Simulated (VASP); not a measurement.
Output of a VASP run:

### OSZICAR
```
...
DAV:   1     0.102520991613E+03    0.10252E+03   -0.10624E+04  1020   0.128E+03
DAV:   2    -0.281047338177E+01   -0.10533E+03   -0.10270E+03  1250   0.277E+02
DAV:   3    -0.597937140153E+01   -0.31689E+01   -0.31658E+01  1070   0.443E+01
DAV:   4    -0.599931948427E+01   -0.19948E-01   -0.19947E-01  1208   0.422E+00
DAV:   5    -0.599954712360E+01   -0.22764E-03   -0.22764E-03  1094   0.419E-01    0.820E+00
DAV:   6    -0.583582024417E+01    0.16373E+00   -0.34191E-01  1040   0.477E+00    0.504E+00
DAV:   7    -0.582645792085E+01    0.93623E-02   -0.91670E-02  1112   0.218E+00    0.176E+00
DAV:   8    -0.582506526810E+01    0.13927E-02   -0.13422E-02  1022   0.102E+00    0.114E-01
DAV:   9    -0.582497828301E+01    0.86985E-04   -0.59376E-04  1148   0.230E-01    0.432E-02
DAV:  10    -0.582498507400E+01   -0.67910E-05   -0.15605E-04  1072   0.100E-01    0.219E-02
DAV:  11    -0.582498459926E+01    0.47474E-06   -0.18508E-05  1100   0.374E-02    0.950E-03
DAV:  12    -0.582498479960E+01   -0.20034E-06   -0.10909E-06   740   0.107E-02
   1 F= 0.15728551E+01 E0= 0.15728551E+01  d E =0.157286E+01
       N       E                     dE             d eps       ncg     rms          rms(c)
DAV:   1    -0.108126386189E+02   -0.49877E+01   -0.11577E+02   980   0.102E+02    0.172E+01
DAV:   2    -0.515561333696E+01    0.56570E+01   -0.12353E+01   986   0.420E+01    0.533E+00
DAV:   3    -0.444620590552E+01    0.70941E+00   -0.22297E+00  1046   0.163E+01    0.270E+00
DAV:   4    -0.443969646158E+01    0.65094E-02   -0.70476E-02  1094   0.262E+00    0.148E+00
DAV:   5    -0.444006473836E+01   -0.36828E-03   -0.99998E-03  1070   0.981E-01    0.355E-01
DAV:   6    -0.444052873503E+01   -0.46400E-03   -0.95436E-04  1100   0.294E-01    0.139E-01
DAV:   7    -0.444050919921E+01    0.19536E-04   -0.53189E-05  1022   0.620E-02    0.208E-02
DAV:   8    -0.444051079561E+01   -0.15964E-05   -0.51909E-06  1028   0.202E-02    0.493E-03
DAV:   9    -0.444051098516E+01   -0.18955E-06   -0.30110E-07   526   0.474E-03
   2 F= 0.16974620E+01 E0= 0.16974620E+01  d E =0.124607E+00
       N       E                     dE             d eps       ncg     rms          rms(c)
DAV:   1    -0.746103880952E+01   -0.30205E+01   -0.41437E+01   980   0.680E+01    0.855E+00
DAV:   2    -0.569587501047E+01    0.17652E+01   -0.31108E+00   980   0.166E+01    0.377E+00
DAV:   3    -0.539362661466E+01    0.30225E+00   -0.10170E+00   980   0.992E+00    0.313E+00
DAV:   4    -0.538858764698E+01    0.50390E-02   -0.24986E-02  1046   0.144E+00    0.924E-01
DAV:   5    -0.538709970003E+01    0.14879E-02   -0.61539E-03  1094   0.872E-01    0.914E-02
DAV:   6    -0.538707073522E+01    0.28965E-04   -0.27441E-04  1022   0.168E-01    0.413E-02
DAV:   7    -0.538707110879E+01   -0.37358E-06   -0.74367E-06  1070   0.290E-02
   3 F= 0.14737411E+01 E0= 0.14737423E+01  d E =-.991140E-01
       N       E                     dE             d eps       ncg     rms          rms(c)
DAV:   1    -0.537246615028E+01    0.14605E-01   -0.17778E-02   998   0.134E+00    0.178E-01
DAV:   2    -0.537165984639E+01    0.80630E-03   -0.15150E-03   980   0.391E-01    0.731E-02
DAV:   3    -0.537153404547E+01    0.12580E-03   -0.45946E-04   986   0.216E-01    0.532E-02
DAV:   4    -0.537153517210E+01   -0.11266E-05   -0.12927E-05  1040   0.322E-02    0.127E-02
DAV:   5    -0.537153564335E+01   -0.47125E-06   -0.16709E-06   574   0.145E-02
   4 F= 0.14736097E+01 E0= 0.14736102E+01  d E =-.992454E-01
```

File OUTCAR:
```
------------------------ aborting loop because EDIFF is reached ----------------------------------------
  FORCE on cell =-STRESS in cart. coord.  units (eV):
  Direction    XX          YY          ZZ          XY          YZ          ZX
  --------------------------------------------------------------------------------------
  Total        6.8289119      6.8289119      6.8289119      0.0000000      0.0000000     -0.0000000
  in kB      299.2885411    299.2885411    299.2885411      0.0000000      0.0000000     -0.0000000
  external PRESSURE =      -0.7114589 kB  Pullay stress =     300.0000000 kB
  volume of cell :       36.56
      direct lattice vectors                 reciprocal lattice vectors
     3.318873260 -0.000000000  0.000000000     0.301307077 -0.000000000  0.000000000
     0.000000000  3.318873260 -0.000000000     0.000000000  0.301307077  0.000000000
    -0.000000000  0.000000000  3.318873260    -0.000000000  0.000000000  0.301307077
  FREE ENERGIE OF THE ION-ELECTRON SYSTEM (eV)
  ---------------------------------------------------
  free  energy   TOTEN  =        -5.3715356433 eV

  energy  without entropy=       -5.3715346614  energy(sigma->0) =       -5.37153515
  enthalpy is  TOTEN    =         1.4736097374 eV   P V=        6.8451453807

 reached required accuracy - stopping structural energy minimisation
```
(Selected blocks of OUTCAR.)

POSCAR:
```
TlCl
1
    3.4058962889     0.0000000000     0.0000000000
    0.0000000000     3.4058962889     0.0000000000
    0.0000000000     0.0000000000     3.4058962889
Tl Cl
1 1
Direct
  0.0000000000   0.0000000000   0.0000000000
  0.5000000000   0.5000000000   0.5000000000
```

Q: Write an INCAR and KPOINTS that could have produced this output.

A: One answer among several that fit: the input of the run itself, PBEsol GGA, plane waves, VASP's PBE PAW potentials (set 64).

**KPOINTS**
```
Automatic mesh
0
Gamma
8 8 8
0 0 0
```

INCAR:
```
ALGO  =  Normal
EDIFF  =  1E-6
EDIFFG  =  -0.02
ENCUT  =  500
GGA  =  PS
IBRION  =  2
ISIF  =  3
ISMEAR  =  0
LASPH  =  .TRUE.
LCHARG  =  .FALSE.
LMAXMIX  =  4
LREAL  =  .FALSE.
LWAVE  =  .FALSE.
NELM  =  100
NSW  =  40
PREC  =  Accurate
PSTRESS  =  300
SIGMA  =  0.05
SYSTEM  =  TlCl
```

POTCAR, in this order: Tl_d Cl (PBE.64 set). Program: vasp_std.

Energy and stress use the plane-wave basis of the starting cell.

The compound is TlCl in the CsCl type structure. This run relaxes it under an external pressure of 30 GPa. Symmetry was kept, so distortions that lower it aren't found.
